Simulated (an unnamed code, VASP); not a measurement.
## Cross-check of HfSeS between VASP and the unnamed code

One calculation is typed for both programs; each brings its own data sets. How far apart do they land? The cell is taken from a series of runs on this material, whose earlier steps may have relaxed, scaled, displaced or heated it; both programs get it as it stands.

Program: the unnamed code. Level of theory: plane waves, with VASP 6.6.1 beside it; LDA. Results are calculated unless marked as measured.

### Step 1. The starting structure

The cell holds 3 atoms: 1 Hf, 1 S and 1 Se. Its edges and angles: a = 3.619 Å, b = 3.619 Å, c = 30.000 Å, α = 90.0°, β = 90.0°, γ = 120.0°. Vacuum lies along c.

As a file:

```
Hf S Se
1.0
     3.61907    0.00000    0.00000
    -1.80954    3.13421    0.00000
     0.00000    0.00000   30.00000
Hf S Se
1 1 1
Direct
  0.00000 0.00000 0.33478
  0.33333 0.66667 0.38086
  0.66667 0.33333 0.28103
```

### Step 2. VASP: zone-centre phonons, LDA, pair 1

Second derivatives magnify differences that forces hide, and they need a tight electronic threshold.

Lines of VASP's logs that name or quote its potential files are left out.

Contents of INCAR:

```
SYSTEM = HfSeS
PREC = Accurate
ENCUT = 500
EDIFF = 1E-08
NELM = 120
ISMEAR = 0
SIGMA = 0.01
LREAL = .FALSE.
ALGO = Normal
GGA = PW92
NBANDS = 17
LASPH = .TRUE.
LORBIT = 11
LWAVE = .FALSE.
LCHARG = .FALSE.
ISIF = 2
IBRION = 8
GGA_COMPAT = .FALSE.
EFERMI = MIDGAP
NELMDL = -8
KPAR = 2
```

Contents of POSCAR:

```
HfSeS
1.0
    3.6190735974      0.0000000000      0.0000000000
   -1.8095367987      3.1342096735      0.0000000000
    0.0000000000      0.0000000000     30.0000000000
Hf S Se
1 1 1
Direct
    0.0000000000      0.0000000000      0.3347765706
    0.3333333333      0.6666666667      0.3808571340
    0.6666666667      0.3333333333      0.2810329621
```

Contents of KPOINTS:

```
Automatic mesh
0
Gamma
12 12 1
0 0 0
```

Potentials, in the order of the species: Hf_pv, S and Se (LDA family, release 64).

Launch:

```console
$ mpirun -np 2 vasp_std
```

Numbers of over 12 decimals in the logs are rounded to 6 here.

What it wrote:

```text
[banner, memory and clock lines left out]
running    2 mpi-ranks, on    1 nodes
 distrk:  each k-point on    1 cores,    2 groups
 distr:  one band on    1 cores,    1 groups

 POSCAR found type information on POSCAR HfS Se
 POSCAR found :  3 types and       3 ions
|                                                                             |
|               ----> ADVICE to this user running VASP <----                  |
|                                                                             |
|     You enforced a specific xc type in the INCAR file but a different       |
|     [... a line on the potential file left out ...]
|     I HOPE YOU KNOW WHAT YOU ARE DOING!                                     |
|                                                                             |

 LDA part: xc-table for (Slater(with rela. corr.)+PW92), standard interpolation
 POSCAR, INCAR and KPOINTS ok, starting setup
 FFT: planning ... GRIDC
 FFT: planning ... GRID_SOFT
 FFT: planning ... GRID
 WAVECAR not read
 entering main loop
       N       E                     dE             d eps       ncg     rms          rms(c)
DAV:   1     0.109527315744E+03    0.10953E+03   -0.89597E+03   806   0.882E+02
DAV:   2    -0.116628791561E+02   -0.12119E+03   -0.11817E+03   872   0.166E+02
DAV:   3    -0.251244403488E+02   -0.13462E+02   -0.13416E+02   912   0.557E+01
DAV:   4    -0.253350561684E+02   -0.21062E+00   -0.20997E+00   923   0.848E+00
DAV:   5    -0.253404534188E+02   -0.53973E-02   -0.53932E-02   947   0.126E+00
DAV:   6    -0.253406738781E+02   -0.22046E-03   -0.22038E-03   924   0.256E-01
DAV:   7    -0.253406846854E+02   -0.10807E-04   -0.10806E-04   979   0.537E-02
DAV:   8    -0.253406852548E+02   -0.56934E-06   -0.56931E-06   924   0.120E-02    0.527E+01
DAV:   9    -0.239365698424E+02    0.14041E+01   -0.41716E+00   748   0.951E+00    0.378E+01
DAV:  10    -0.238761079663E+02    0.60462E-01   -0.17650E+00   858   0.754E+00    0.914E+00
DAV:  11    -0.237944588034E+02    0.81649E-01   -0.33025E-01   813   0.340E+00    0.245E+00
DAV:  12    -0.237929455674E+02    0.15132E-02   -0.34890E-02   911   0.107E+00    0.279E-01
DAV:  13    -0.237929694420E+02   -0.23875E-04   -0.27906E-03   887   0.300E-01    0.203E-01
DAV:  14    -0.237930714774E+02   -0.10204E-03   -0.28136E-04   855   0.102E-01    0.192E-01
[...]
DAV:  24    -0.237942456946E+02   -0.69099E-05   -0.25277E-07   836   0.143E-03    0.125E-03
DAV:  25    -0.237942469840E+02   -0.12894E-05   -0.78283E-09   800   0.325E-04    0.123E-03
DAV:  26    -0.237942489987E+02   -0.20147E-05   -0.37005E-08   754   0.469E-04    0.594E-04
DAV:  27    -0.237942497237E+02   -0.72506E-06   -0.83216E-09   758   0.303E-04    0.230E-04
DAV:  28    -0.237942499649E+02   -0.24112E-06   -0.70976E-10   792   0.134E-04    0.163E-04
DAV:  29    -0.237942500323E+02   -0.67485E-07    0.25480E-10   679   0.585E-05    0.118E-04
DAV:  30    -0.237942500789E+02   -0.46580E-07    0.28779E-10   641   0.531E-05    0.236E-05
DAV:  31    -0.237942500856E+02   -0.66734E-08    0.47067E-10   640   0.226E-05
   1 F= -.23794250E+02 E0= -.23794250E+02  d E =0.000000E+00
 Linear response reoptimize wavefunctions to high precision
DAV:   1    -0.237942500880E+02   -0.23979E-08    0.50298E-10   645   0.112E-05
DAV:   2    -0.237942500880E+02   -0.40018E-10    0.49656E-10   507   0.418E-06
 Linear response DOF=           6
 Linear response progress:
  Degree of freedom:   1/  6
       N       E                     dE             d eps       ncg     rms          rms(c)
RMM:   1    -0.216431951354E+00   -0.21643E+00    0.39746E+00  2748   0.122E+01
RMM:   2    -0.219362047797E+00   -0.29301E-02   -0.39061E-02  3887   0.127E+00    0.579E-01
RMM:   3    -0.218980205116E+00    0.38184E-03   -0.17992E-03  5224   0.199E-01    0.217E-01
RMM:   4    -0.218641648730E+00    0.33856E-03   -0.21158E-04  5421   0.719E-02    0.151E-01
RMM:   5    -0.218329868835E+00    0.31178E-03   -0.36455E-05  5385   0.372E-02    0.130E-02
[...]
first order change of Fermi-energy   0.17487E+01
 force on displaced ion       1 direction 3 :  -0.000   0.000 -17.035
 Linear response progress:
  Degree of freedom:   3/  6
       N       E                     dE             d eps       ncg     rms          rms(c)
RMM:   1    -0.101839926981E+00   -0.10184E+00    0.34452E-02  6220   0.194E+00
RMM:   2    -0.102393410395E+00   -0.55348E-03   -0.33018E-03  4271   0.349E-01    0.535E-01
RMM:   3    -0.102680351636E+00   -0.28694E-03   -0.50015E-04  4287   0.113E-01    0.311E-01
RMM:   4    -0.103269246406E+00   -0.58889E-03   -0.40253E-04  4346   0.957E-02    0.265E-02
RMM:   5    -0.103087891122E+00    0.18136E-03   -0.26120E-05  4441   0.271E-02    0.138E-02
RMM:   6    -0.103061102900E+00    0.26788E-04   -0.23162E-06  4684   0.834E-03    0.650E-03
RMM:   7    -0.103096069773E+00   -0.34967E-04   -0.14178E-06  4293   0.515E-03    0.249E-03
RMM:   8    -0.103086236157E+00    0.98336E-05    0.27811E-08  4517   0.146E-03    0.164E-03
RMM:   9    -0.103085575631E+00    0.66053E-06   -0.64036E-08  4757   0.501E-04    0.910E-04
RMM:  10    -0.103081116671E+00    0.44590E-05    0.90980E-08  4281   0.773E-04    0.305E-04
RMM:  11    -0.103081109989E+00    0.66817E-08   -0.23434E-07  4634   0.277E-04    0.364E-05
[...]
RMM:  25    -0.103081353846E+00    0.13509E-08    0.20603E-07  2791   0.128E-04    0.134E-07
RMM:  26    -0.103081353562E+00    0.28405E-09    0.20581E-07  2515   0.128E-04    0.866E-08
 first order change of Fermi-energy   0.11322E-02
 force on displaced ion       2 direction 1 :  -5.425   0.002   0.001
 Linear response progress:
  Degree of freedom:   4/  6
       N       E                     dE             d eps       ncg     rms          rms(c)
RMM:   1    -0.143776200004E+00   -0.14378E+00    0.25499E-02  1596   0.190E+00
RMM:   2    -0.142434949174E+00    0.13413E-02   -0.31894E-03  1090   0.335E-01    0.582E-01
RMM:   3    -0.142378914862E+00    0.56034E-04   -0.70246E-04  1114   0.115E-01    0.316E-01
RMM:   4    -0.142506541908E+00   -0.12763E-03   -0.17895E-04  1159   0.551E-02    0.489E-02
RMM:   5    -0.142467664357E+00    0.38878E-04   -0.94375E-06  1160   0.144E-02    0.190E-02
RMM:   6    -0.142413611248E+00    0.54053E-04   -0.48882E-06  1088   0.853E-03    0.313E-03
RMM:   7    -0.142431353703E+00   -0.17742E-04   -0.10487E-06  1138   0.339E-03    0.270E-03
RMM:   8    -0.142437227280E+00   -0.58736E-05   -0.75224E-07  1169   0.200E-03    0.731E-04
RMM:   9    -0.142431678120E+00    0.55492E-05   -0.49046E-07  1122   0.968E-04    0.891E-04
RMM:  10    -0.142429595390E+00    0.20827E-05   -0.91613E-07  1185   0.102E-03    0.272E-04
RMM:  11    -0.142430282293E+00   -0.68690E-06   -0.21750E-07  1175   0.426E-04    0.199E-04
RMM:  12    -0.142429671024E+00    0.61127E-06    0.89535E-07  1268   0.660E-04    0.136E-04
RMM:  13    -0.142429268238E+00    0.40279E-06    0.28120E-07  1205   0.348E-04    0.950E-05
RMM:  14    -0.142428926497E+00    0.34174E-06    0.47609E-07  1292   0.398E-04    0.381E-05
[...]
RMM:  19    -0.142428957935E+00    0.33935E-08    0.48376E-07  1191   0.278E-04    0.519E-06
RMM:  20    -0.142428969219E+00   -0.11283E-07    0.48926E-07  1217   0.274E-04    0.245E-06
RMM:  21    -0.142428966979E+00    0.22395E-08    0.49186E-07  1021   0.270E-04    0.115E-06
RMM:  22    -0.142428964189E+00    0.27904E-08    0.48576E-07  1093   0.271E-04    0.268E-07
RMM:  23    -0.142428964872E+00   -0.68378E-09    0.49140E-07   900   0.270E-04    0.388E-07
RMM:  24    -0.142428965100E+00   -0.22776E-09    0.47951E-07  1013   0.270E-04    0.631E-07
RMM:  25    -0.142428964780E+00    0.32061E-09    0.48832E-07   843   0.270E-04    0.327E-07
RMM:  26    -0.142428964656E+00    0.12319E-09    0.46393E-07   818   0.270E-04    0.915E-08
 first order change of Fermi-energy  -0.10830E+01
 force on displaced ion       2 direction 3 :  -0.000  -0.000 -10.063
 Linear response progress:
  Degree of freedom:   5/  6
       N       E                     dE             d eps       ncg     rms          rms(c)
RMM:   1    -0.770963487940E-01   -0.77096E-01    0.62744E-02  6204   0.139E+00
RMM:   2    -0.788325982548E-01   -0.17362E-02   -0.22912E-03  4502   0.244E-01    0.359E-01
RMM:   3    -0.790052432611E-01   -0.17265E-03   -0.38049E-04  4379   0.876E-02    0.230E-01
RMM:   4    -0.794664696770E-01   -0.46123E-03   -0.22869E-04  4342   0.756E-02    0.303E-02
RMM:   5    -0.793306982979E-01    0.13577E-03   -0.19354E-05  4317   0.220E-02    0.178E-02
RMM:   6    -0.793198196236E-01    0.10879E-04   -0.19226E-06  4733   0.656E-03    0.935E-03
RMM:   7    -0.793370235927E-01   -0.17204E-04   -0.46866E-07  4326   0.337E-03    0.351E-03
RMM:   8    -0.793342075170E-01    0.28161E-05   -0.10355E-07  4716   0.930E-04    0.240E-03
RMM:   9    -0.793336767733E-01    0.53074E-06   -0.94617E-08  4601   0.386E-04    0.697E-04
RMM:  10    -0.793329232711E-01    0.75350E-06   -0.86455E-08  4405   0.388E-04    0.152E-04
RMM:  11    -0.793328276699E-01    0.95601E-07   -0.22311E-07  4761   0.153E-04    0.265E-05
RMM:  12    -0.793328504399E-01   -0.22770E-07   -0.13483E-07  4937   0.105E-04    0.166E-05
RMM:  13    -0.793328805975E-01   -0.30158E-07   -0.10788E-07  4811   0.895E-05    0.545E-06
RMM:  14    -0.793328896552E-01   -0.90577E-08   -0.95619E-08  4517   0.833E-05    0.336E-06
 first order change of Fermi-energy   0.15632E+00
 force on displaced ion       3 direction 1 :  -3.851   0.000  -0.001
 Linear response progress:
  Degree of freedom:   6/  6
       N       E                     dE             d eps       ncg     rms          rms(c)
RMM:   1    -0.121267098036E+00   -0.12127E+00    0.70403E-02  1589   0.142E+00
RMM:   2    -0.121196447401E+00    0.70651E-04   -0.22153E-03  1136   0.236E-01    0.545E-01
RMM:   3    -0.121095458753E+00    0.10099E-03   -0.33340E-04  1143   0.827E-02    0.328E-01
RMM:   4    -0.121183481627E+00   -0.88023E-04   -0.13462E-04  1107   0.502E-02    0.314E-02
RMM:   5    -0.121161786190E+00    0.21695E-04   -0.48958E-06  1139   0.115E-02    0.171E-02
RMM:   6    -0.121117637516E+00    0.44149E-04   -0.53212E-06  1100   0.895E-03    0.248E-03
RMM:   7    -0.121131171316E+00   -0.13534E-04   -0.42421E-07  1101   0.288E-03    0.315E-03
RMM:   8    -0.121134505113E+00   -0.33338E-05   -0.13978E-07  1170   0.130E-03    0.122E-03
RMM:   9    -0.121132758494E+00    0.17466E-05   -0.55116E-08  1141   0.634E-04    0.720E-04
RMM:  10    -0.121133885421E+00   -0.11269E-05   -0.48121E-08  1167   0.425E-04    0.216E-04
RMM:  11    -0.121133965566E+00   -0.80145E-07    0.73423E-08  1201   0.178E-04    0.187E-04
RMM:  12    -0.121134464639E+00   -0.49907E-06   -0.67678E-08  1257   0.373E-04    0.433E-04
RMM:  13    -0.121134537617E+00   -0.72978E-07   -0.15528E-07  1257   0.146E-04    0.277E-04
RMM:  14    -0.121134603476E+00   -0.65859E-07   -0.88176E-08  1288   0.163E-04    0.154E-04
[...]
RMM:  21    -0.121134676399E+00    0.96241E-09   -0.21137E-07  1028   0.970E-05    0.213E-06
RMM:  22    -0.121134675620E+00    0.77874E-09   -0.23621E-07  1093   0.970E-05    0.697E-07
RMM:  23    -0.121134674516E+00    0.11047E-08   -0.24086E-07   954   0.964E-05    0.129E-07
RMM:  24    -0.121134674225E+00    0.29038E-09   -0.22709E-07   908   0.963E-05    0.342E-07
RMM:  25    -0.121134674302E+00   -0.77168E-10   -0.24445E-07   854   0.963E-05    0.257E-07
RMM:  26    -0.121134674425E+00   -0.12214E-09   -0.23227E-07   841   0.963E-05    0.229E-07
RMM:  27    -0.121134674310E+00    0.11413E-09   -0.24967E-07   787   0.963E-05    0.126E-07
RMM:  28    -0.121134674331E+00   -0.20905E-10   -0.24226E-07   779   0.963E-05    0.353E-08
 first order change of Fermi-energy  -0.66650E+00
 force on displaced ion       3 direction 3 :   0.000  -0.000 -10.484
 Linear response finished
```

Hardware: 2 MPI ranks of Intel Xeon 6975P-C (Granite Rapids), shared host.

OUTCAR, selected parts (step 2):

```text
ion  position               nearest neighbor table
   1  0.000  0.000  0.335-   2 2.51   2 2.51   2 2.51   3 2.64   3 2.64   3 2.64
   2  0.333  0.667  0.381-   1 2.51   1 2.51   1 2.51
   3  0.667  0.333  0.281-   1 2.64   1 2.64   1 2.64

  LATTYP: Found a hexagonal cell.
 ALAT       =     3.6190735974
 C/A-ratio  =     8.2894141809

 Subroutine GETGRP returns: Found  6 space group operations
 (whereof  6 operations were pure point group operations)

The static configuration has the point symmetry C_3v.

 Found     19 irreducible k-points:

   k-points           NKPTS =     19   k-points in BZ     NKDIM =     19   number of bands    NBANDS=     17

   dimension x,y,z NGX =    28 NGY =   28 NGZ =  224
   dimension x,y,z NGXF=    56 NGYF=   56 NGZF=  448

   ENCUT  =  500.0 eV  36.75 Ry    6.06 a.u.   6.60  6.60 54.70*2*pi/ulx,y,z

   NELECT =      22.0000    total number of electrons

 k-points in reciprocal lattice and weights: Automatic mesh
   0.00000000  0.00000000  0.00000000       0.007
   0.08333333  0.00000000  0.00000000       0.042
   0.16666667  0.00000000  0.00000000       0.042
   0.25000000  0.00000000  0.00000000       0.042
   0.33333333  0.00000000  0.00000000       0.042
   0.41666667 -0.00000000  0.00000000       0.042
   0.50000000  0.00000000  0.00000000       0.021
   0.08333333  0.08333333  0.00000000       0.042
   0.16666667  0.08333333  0.00000000       0.083
[...]
0.33333333  0.25000000  0.00000000       0.083
   0.33333333  0.33333333  0.00000000       0.014

 average (electrostatic) potential at core
       1 -46.8741       2 -95.4287       3 -67.4605

  Total       -0.0859763     -0.0859763     -0.1000895      0.0000000     -0.0000000      0.0000000
  in kB       -0.4048020     -0.4048020     -0.4712513      0.0000000     -0.0000000      0.0000000
  external PRESSURE =      -0.4269518 kB  Pullay stress =       0.0000000 kB

  energy-cutoff  :      500.00
  volume of cell :      340.29
      direct lattice vectors                 reciprocal lattice vectors
     3.619073597  0.000000000  0.000000000     0.276313806  0.159529850  0.000000000
    -1.809536799  3.134209674  0.000000000     0.000000000  0.319059701  0.000000000
     0.000000000  0.000000000 30.000000000     0.000000000  0.000000000  0.033333333

 POSITION                                       TOTAL-FORCE (eV/Angst)
 -----------------------------------------------------------------------------------
      0.00000      0.00000     10.04330        -0.000000      0.000000      0.021901
     -0.00000      2.08947     11.42571         0.000000     -0.000000     -0.040625
      1.80954      1.04474      8.43099        -0.000000      0.000000      0.018724
 -----------------------------------------------------------------------------------
    total drift:                                0.000000     -0.000000     -0.000127

 Eigenvectors and eigenvalues of the dynamical matrix
 ----------------------------------------------------

   1 f  =    9.373554 THz    58.895779 2PiTHz  312.668116 cm-1    38.765888 meV
             X         Y         Z           dx          dy          dz
      0.000000  0.000000 10.043297     0.000000    0.000000    0.378902
     -0.000000  2.089473 11.425714     0.000000   -0.000000   -0.925220
      1.809537  1.044737  8.430989    -0.000000    0.000000    0.020043

   2 f  =    6.911703 THz    43.427511 2PiTHz  230.549597 cm-1    28.584494 meV
             X         Y         Z           dx          dy          dz
      0.000000  0.000000 10.043297    -0.170006    0.000000   -0.000000
     -0.000000  2.089473 11.425714     0.926707   -0.000003    0.000000
      1.809537  1.044737  8.430989    -0.335129    0.000001    0.000000

   3 f  =    6.911703 THz    43.427511 2PiTHz  230.549597 cm-1    28.584494 meV
             X         Y         Z           dx          dy          dz
      0.000000  0.000000 10.043297    -0.000000   -0.170006    0.000000
     -0.000000  2.089473 11.425714     0.000003    0.926707   -0.000000
      1.809537  1.044737  8.430989    -0.000001   -0.335129    0.000000

   4 f  =    6.678937 THz    41.965001 2PiTHz  222.785369 cm-1    27.621853 meV
             X         Y         Z           dx          dy          dz
      0.000000  0.000000 10.043297     0.000000    0.000000    0.490029
     -0.000000  2.089473 11.425714     0.000000   -0.000000    0.182213
      1.809537  1.044737  8.430989    -0.000000   -0.000000   -0.852449

   5 f  =    3.265154 THz    20.515566 2PiTHz  108.913807 cm-1    13.503585 meV
             X         Y         Z           dx          dy          dz
      0.000000  0.000000 10.043297     0.595605   -0.000006    0.000000
     -0.000000  2.089473 11.425714    -0.174306    0.000002   -0.000000
      1.809537  1.044737  8.430989    -0.784138    0.000008    0.000000

   6 f  =    3.265154 THz    20.515566 2PiTHz  108.913807 cm-1    13.503585 meV
             X         Y         Z           dx          dy          dz
      0.000000  0.000000 10.043297     0.000006    0.595605    0.000000
     -0.000000  2.089473 11.425714    -0.000002   -0.174306    0.000000
      1.809537  1.044737  8.430989    -0.000008   -0.784138    0.000000

   7 f/i=    0.000791 THz     0.004971 2PiTHz    0.026389 cm-1     0.003272 meV
             X         Y         Z           dx          dy          dz
      0.000000  0.000000 10.043297    -0.725568   -0.299839    0.000000
     -0.000000  2.089473 11.425714    -0.307676   -0.127146    0.000000
      1.809537  1.044737  8.430989    -0.482724   -0.199484    0.000000

   8 f/i=    0.000791 THz     0.004971 2PiTHz    0.026389 cm-1     0.003272 meV
             X         Y         Z           dx          dy          dz
      0.000000  0.000000 10.043297    -0.299839    0.725568   -0.000000
     -0.000000  2.089473 11.425714    -0.127146    0.307676   -0.000000
      1.809537  1.044737  8.430989    -0.199484    0.482724   -0.000000

   9 f/i=    0.001591 THz     0.009995 2PiTHz    0.053063 cm-1     0.006579 meV
             X         Y         Z           dx          dy          dz
      0.000000  0.000000 10.043297    -0.000000   -0.000000   -0.785051
     -0.000000  2.089473 11.425714    -0.000000   -0.000000   -0.332817
      1.809537  1.044737  8.430989    -0.000000   -0.000000   -0.522425

 ELASTIC MODULI CONTR FROM IONIC RELAXATION (kBar)
 Direction    XX          YY          ZZ          XY          YZ          ZX
 --------------------------------------------------------------------------------
 XX         -98.1539    -58.8634   -140.8480     -0.0000     55.3043      0.0000
 YY         -58.8634    -98.1539   -140.8480     -0.0000    -55.3043      0.0000
 ZZ        -140.8480   -140.8480   -256.7531     -0.0000     -0.0000      0.0000
 XY          -0.0000     -0.0000     -0.0000    -19.6453      0.0000     51.2526
 YZ          55.3043    -55.3043     -0.0000      0.0000   -160.5041     -0.0000
 ZX           0.0000      0.0000      0.0000     51.2526     -0.0000   -136.3062
 --------------------------------------------------------------------------------
```

[end of part 1 of 2]

[Lines on the potential files, build, host, timing and source positions are cut from VASP's logs without a mark.]

[Logs are printed without paths, hosts, clocks, repeated set-up lines and the standing remarks that a program may print on its own settings, such as how far it seeks lower states.]

[Hosts, paths, dates, database ids (printed as entryN), source tags and the programs' standing remarks are cut or masked in the printed files.]

[VASP runs that did not converge can be left out without a line of their own.]
